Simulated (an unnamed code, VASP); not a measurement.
## One calculation of Sc3TlHg, two programs

```xyz
5
Lattice="5.3683 0.0000 0.0000 0.0000 5.3683 0.0000 0.0000 0.0000 5.3683" Properties=species:S:1:pos:R:3 pbc="T T T"
Sc    0.0000    2.6842    0.0000
Sc    0.0000    0.0000    2.6842
Sc    2.6842    0.0000    0.0000
Tl    0.0000    0.0000    0.0000
Hg    2.6842    2.6842    2.6842
```

Change from the starting cell: species swapped into the RbAgF3 type (Pm-3m, No. 221).

Alike in both runs: task relaxation of cell and atoms; functional PBE; k mesh 8 × 8 × 8; occupations gaussian, width 0.1 eV; no spin polarisation.

|  | VASP | unnamed code |
| --- | --- | --- |
| version | VASP 6.6.1 | unnamed code |
| potentials or method | VASP PAW PBE potentials, release 64 (Sc_sv, Tl_d, Hg) | scalar-relativistic, plane waves, PAW |
| plane-wave cutoff (eV) | 600 | 420 |
| valence electrons in the cell | 58 | 66 |

```tsv
	VASP	unnamed code	unnamed code less VASP
gap on the k mesh at the Fermi level, each at its own relaxed structure (eV)	none	none	-
relaxed volume (Å³/atom)	31.00	30.94	-0.058
relaxed cell length with the largest relative difference (Å)	5.372	5.368	-0.0034
```

A gap of «none» marks a metal or a gap that the smearing closes. The two sets of potentials don't hold the same shells in valence.

Spin-orbit coupling is left out, which matters for the levels of Hg, Tl.

Time and hardware:

|  | VASP | unnamed code |
| --- | --- | --- |
| wall time | not given | 30 s |
| run on | 1 core | 1 thread |
| processor | Intel Xeon Platinum 8488C (Sapphire Rapids) | Arm Neoverse V1 |
| launch command | `mpirun -np 1 vasp_std > vasp.out` | `dft run input.yaml --threads 1 --pin off --max-ram 2048MiB --backend cpu --events-out ev --progress --plain --runs-dir out` |

Each run was timed once on a host shared with other jobs, which can slow it. The unnamed code's time covers its whole relaxation, of 2 steps. The unnamed code was a development build. These times show the scale of the cost.
